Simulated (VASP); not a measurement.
Calculation: r2SCAN meta-GGA, VASP's PBE PAW potentials (set 64) (plane waves; VASP).

Gaps are without spin-orbit coupling.

* **volume per atom**: 21.55 Å³/atom
* **band gap (over mesh and band path)**: 1.05 eV
* **smallest direct gap (over mesh and band path)**: 1.47 eV

Task: Which relaxed crystal gives these values?
A) ZnCdO2, P3m1 (156)
B) MgSe, Fm-3m (225)
C) BaAlGeH, P3m1 (156)
D) BaZrO3, Pm-3m (221)

Result: C, BaAlGeH, P3m1 (156)
